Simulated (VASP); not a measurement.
Method: r2SCAN meta-GGA, VASP's PBE PAW potentials (set 64) (plane waves; VASP 6.6.1).

The input files of a VASP run:

File KPOINTS:
```
Automatic mesh
0
gamma
 14 14 14
```

**POSCAR**
```
Nb
1.0
 -1.6226084111   1.6226084111   1.6226084111
  1.6226084111  -1.6226084111   1.6226084111
  1.6226084111   1.6226084111  -1.6226084111
Nb
1
Cart
  0.0000000000   0.0000000000   0.0000000000
```

INCAR:
```
# general
SYSTEM  = Nb
PREC    = Accurate
ENCUT   = 480
LREAL   = .FALSE.
LASPH   = .TRUE.

# electronic loop
EDIFF   = 1E-7
NELM    = 100
ALGO    = Normal
LMAXMIX = 4
LMIXTAU = .TRUE.

# smearing
ISMEAR  = 1
SIGMA   = 0.1

# functional
METAGGA = R2SCAN

# ions
IBRION  = 2
NSW     = 40
ISIF    = 3
EDIFFG  = -0.01
PSTRESS = 100

# output
LWAVE   = .FALSE.
LCHARG  = .FALSE.
```

POTCAR, in this order: Nb_sv (PBE.64 set). Program: vasp_std.

Q: Predict the energy per atom (σ→0), band gap (on the k-mesh).

A: 
| Property | Value |
|---|---|
| energy per atom (σ→0) | -24.809 eV/atom |
| band gap (on the k-mesh) | none (metal, semimetal or under 0.01 eV) |

OSZICAR:
```
...
DAV:   4    -0.248091374440E+02    0.91836E-05   -0.13577E-05  2292   0.489E-02    0.984E-03
DAV:   5    -0.248091493788E+02   -0.11935E-04   -0.20671E-05  2692   0.537E-02    0.477E-03
DAV:   6    -0.248091416296E+02    0.77492E-05   -0.78652E-06  2314   0.388E-02    0.144E-03
DAV:   7    -0.248091495613E+02   -0.79318E-05   -0.11435E-06  2668   0.139E-02    0.989E-04
DAV:   8    -0.248091492477E+02    0.31366E-06   -0.57815E-08  1182   0.375E-03    0.278E-04
DAV:   9    -0.248091495330E+02   -0.28535E-06   -0.13922E-08  1096   0.193E-03    0.115E-04
DAV:  10    -0.248091495218E+02    0.11206E-07   -0.43154E-09  1082   0.101E-03
   3 F= -.23743232E+02 E0= -.23743314E+02  d E =-.393036E-05
```

The compound is Nb in the bcc structure. This run relaxes it under an external pressure of 10 GPa, starting from a cell already compressed to nearly that pressure, so the small change in volume during the run isn't the compression from zero pressure. F and E0 in the last line of OSZICAR include the pressure–volume term (they are enthalpies), while the energy in the table leaves it out. Symmetry was kept, so distortions that lower it aren't found.
